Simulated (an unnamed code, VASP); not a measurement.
# Cross-check of GaAs between VASP and the unnamed code, part 3 of 3

Aim: how closely do two programs agree when they are given the same cell, functional and k mesh? The cell is taken from a series of runs on this material, whose earlier steps may have relaxed, scaled, displaced or heated it; both programs get it as it stands.

VASP 6.6.1 and the unnamed code.

So far: VASP: zone-centre phonons, PBEsol, pair 1; the unnamed code: zone-centre phonons, PBEsol, pair 1; Comparison; VASP: zone-centre phonons, PBEsol, pair 2; the unnamed code: zone-centre phonons, PBEsol, pair 2; Side by side.

### Step 8. VASP: zone-centre phonons, PBEsol, pair 3

Level of this step: PBEsol; plane waves and PAW (Ga_d, As) (VASP).

Second derivatives magnify differences that forces hide, and they need a tight electronic threshold.

File INCAR:

```
SYSTEM = GaAs
PREC = Accurate
ENCUT = 500
EDIFF = 1E-08
NELM = 120
ISMEAR = 0
SIGMA = 0.01
LREAL = .FALSE.
ALGO = Normal
GGA = PS
NBANDS = 15
LORBIT = 11
LWAVE = .FALSE.
LCHARG = .FALSE.
ISIF = 2
IBRION = 8
LASPH = .TRUE.
GGA_COMPAT = .FALSE.
EFERMI = MIDGAP
NELMDL = -8
KPAR = 2
```

File POSCAR:

```
GaAs
1.0
    3.9510007710      0.0000000000      0.0000000000
   -1.9755003855      3.4562293313      0.0000000000
    0.0000000000      0.0000000000     24.9000000000
Ga As
1 1
Direct
    0.3339017924      0.6678035848      0.4130802607
    0.6660982076      0.3321964152      0.3901325907
```

File KPOINTS:

```
Automatic mesh
0
Gamma
9 9 1
0 0 0
```

Potentials, in the order of the species: Ga_d and As (PBE family, release 64).

Launch:

```console
mpirun -np 2 vasp_std
```

Numbers of over 12 decimals in the logs are rounded to 6 here.

The log of the run:

```text
[... set-up lines as in an earlier step ...]
 entering main loop
       N       E                     dE             d eps       ncg     rms          rms(c)
DAV:   1     0.788053954153E+02    0.78805E+02   -0.68715E+03   894   0.834E+02
DAV:   2    -0.532165141832E+00   -0.79338E+02   -0.76296E+02   956   0.172E+02
DAV:   3    -0.814990464356E+01   -0.76177E+01   -0.75753E+01   905   0.552E+01
DAV:   4    -0.848467475434E+01   -0.33477E+00   -0.33443E+00  1114   0.127E+01
[...]
DAV:  27    -0.811494001795E+01   -0.36805E-07   -0.38725E-10   767   0.186E-04    0.173E-05
DAV:  28    -0.811494003802E+01   -0.20067E-07    0.33812E-12   676   0.649E-05    0.573E-06
DAV:  29    -0.811494003969E+01   -0.16717E-08    0.28731E-10   774   0.557E-05
   1 F= -.81149400E+01 E0= -.81149400E+01  d E =0.000000E+00
 Linear response reoptimize wavefunctions to high precision
DAV:   1    -0.811494004192E+01   -0.22310E-08    0.31521E-10   704   0.252E-05
DAV:   2    -0.811494004191E+01    0.45475E-11    0.33003E-10   760   0.137E-05
 Linear response DOF=           6
 Linear response progress:
[...]
RMM:  10    -0.439407645851E-01   -0.43984E-07   -0.13883E-08  1603   0.230E-04    0.102E-05
RMM:  11    -0.439408607621E-01   -0.96177E-07   -0.20923E-10  1627   0.101E-04    0.415E-06
RMM:  12    -0.439408580595E-01    0.27027E-08   -0.21573E-09  1557   0.455E-05    0.158E-06
 first order change of Fermi-energy  -0.54928E-02
 force on displaced ion       2 direction 2 :  -0.000 -11.810  -0.037
 Linear response progress:
  Degree of freedom:   6/  6
       N       E                     dE             d eps       ncg     rms          rms(c)
RMM:   1    -0.632477558497E-01   -0.63248E-01    0.70951E-02  1563   0.115E+00
RMM:   2    -0.634470615312E-01   -0.19931E-03   -0.19303E-03  1340   0.275E-01    0.459E-02
RMM:   3    -0.634547012508E-01   -0.76397E-05   -0.24717E-04  1568   0.104E-01    0.245E-02
RMM:   4    -0.634563168717E-01   -0.16156E-05   -0.53778E-05  1585   0.466E-02    0.892E-03
[...]
RMM:  15    -0.634441731942E-01   -0.32585E-07   -0.86385E-10  1452   0.861E-05    0.707E-06
RMM:  16    -0.634442349817E-01   -0.61787E-07   -0.50647E-10  1490   0.580E-05    0.373E-06
RMM:  17    -0.634442280461E-01    0.69356E-08   -0.25702E-10  1644   0.232E-05    0.196E-06
 first order change of Fermi-energy  -0.10630E+01
 force on displaced ion       2 direction 3 :   0.000  -0.033  -2.653
 Linear response finished
```

Parts of OUTCAR (step 8):

```text
  Total        0.5106348      0.2032825      0.0022128      0.0000000     -0.0003865      0.0000000
  in kB        2.4060904      0.9578589      0.0104264      0.0000000     -0.0018210      0.0000000
  external PRESSURE =       1.1247919 kB  Pullay stress =       0.0000000 kB

 POSITION                                       TOTAL-FORCE (eV/Angst)
 -----------------------------------------------------------------------------------
      0.00000      2.30808     10.28570        -0.000000     -0.000309      0.009953
      1.97550      1.14815      9.71430         0.000000      0.000309     -0.009953
 -----------------------------------------------------------------------------------
    total drift:                                0.000002      0.000117     -0.000389

[... 1 part as in an earlier step ...]

[... 1 further part left out ...]
```

### Step 9. The unnamed code: zone-centre phonons, PBEsol, pair 3

The same cell, functional and mesh now go to the unnamed code, which takes its cutoff from its data sets.

The cell is taken from a series of runs on this material, whose earlier steps may have relaxed, scaled, displaced or heated it; both programs get it as it stands.

File input.yaml:

```yaml
crystal:
  lattice:
    - [3.951000771, 0.0, 0.0]
    - [-1.9755003855, 3.4562293313, 0.0]
    - [0.0, 0.0, 24.9]
  atoms:
    - { symbol: Ga, position: [0.3339017924, 0.6678035848, 0.4130802607] }
    - { symbol: As, position: [0.6660982076, 0.3321964152, 0.3901325907] }
  periodic: [true, true, false]
kpoints:
  mp_grid: { grid: [9, 9, 1] }
hamiltonian:
  xc: pbesol
  pseudopotentials: { kind: paw, paw: { folder: soft_1 }, xc_functional: pbe }
scf:
  occupations: { method: fixed }
output:
  eigenvalues: true
phonons:
  method: dfpt
```

Launch:

```console
dft run input.yaml --threads 4 --pin off --max-ram 16384MiB --backend cpu --events-out ev --progress --plain --runs-dir out
```

The log of the run:

```text
[...]
Crystal: 2 atoms, lattice volume = 340.024 Å³
Basis set: ecut = 420 eV, 6703 PW (Γ), exchange–correlation on 54×54×360 points (8 copies of the dense FFT grid, shifted against one another)
Bands: 18, of which v1, the nominal top of the filled ones, is band 14 counted from 1 (13 counted from 0)
Symmetry: 2 space group operations
k-points: 25 of 81 (time reversal used)
[...]
k-point 2: bands = [... 10 lower, -16.0944, -8.8144, -6.8632, -6.0152, -2.4559, -1.5905 (-1.5905°), 0.0914, 0.4252]
  k-point 24: bands = [... 10 lower, -15.2844, -10.5183, -7.6941, -6.0213, -2.6549, -0.1794 (-0.1794°), 0.2177, 1.1572]
  ° read free of the cell's end (the report's vacuum.weakly_bound_levels)
[...]
ASR residual: 6.644e-5 → 0.000e0 eV/Å²; symmetrization residual: 7.970e-6 eV/Å²
  ASR residual per site (eV/Å²): 6.64e-5 1.81e-5
  Γ frequencies (cm⁻¹): 0.00 0.00 0.00 142.25 297.37 298.33
[...]
[key lines of the parts left out:]
SCF converged after 11 iterations
Free energy (F): -8555.891963 eV
Fermi energy:    -5.255201 eV
```

Wall time 32 s (4 threads of Arm Neoverse V1, shared host); peak memory 1 GiB.

### Step 10. Comparison

What differs besides the data sets and the points named for the pairs above, as far as they apply: the data sets hold 28 valence electrons in the unnamed code (on its PAW soft_1 files) and 18 in VASP. Total energies have different zeros and are not compared.

Compared:

```
             quantity  unnamed  VASP  difference
optical mode 1 (cm⁻¹)   142.2  141.6     +0.46 %
optical mode 2 (cm⁻¹)   297.4  298.0     -0.22 %
optical mode 3 (cm⁻¹)   298.3  299.1     -0.25 %
```

Modes are paired by rising frequency, not by their patterns, so a pair may set unlike modes beside each other; they are those without the splitting of longitudinal modes. Where the cell holds vacuum, a pressure given here is an average over it and none of the material.

### Step 11. Outcome

```json
{
  "r.m.s. difference of the optical zone-centre modes, each program's sorted by frequency (zone-centre phonons, PBEsol, pair 1)": "0.89 cm⁻¹",
  "r.m.s. difference of the optical zone-centre modes, each program's sorted by frequency (zone-centre phonons, PBEsol, pair 2)": "0.74 cm⁻¹",
  "r.m.s. difference of the optical zone-centre modes, each program's sorted by frequency (zone-centre phonons, PBEsol, pair 3)": "0.69 cm⁻¹"
}
```

The r.m.s. difference of the optical zone-centre modes, each program's sorted by frequency is 0.89 cm⁻¹ (zone-centre phonons, PBEsol, pair 1). The data sets hold unlike numbers of valence electrons (28 in the unnamed code and 18 in VASP), so part of the differences may come from the potentials. 1 further pair of this series is not shown here. How closely two codes agree says nothing of how well the functional describes the real material.

[Lines on the potential files, build, host, timing and source positions are cut from VASP's logs without a mark.]

[Logs are printed without paths, hosts, clocks, repeated set-up lines and the standing remarks that a program may print on its own settings, such as how far it seeks lower states.]

[Hosts, paths, dates, database ids (printed as entryN), source tags and the programs' standing remarks are cut or masked in the printed files.]

[VASP runs that did not converge can be left out without a line of their own.]
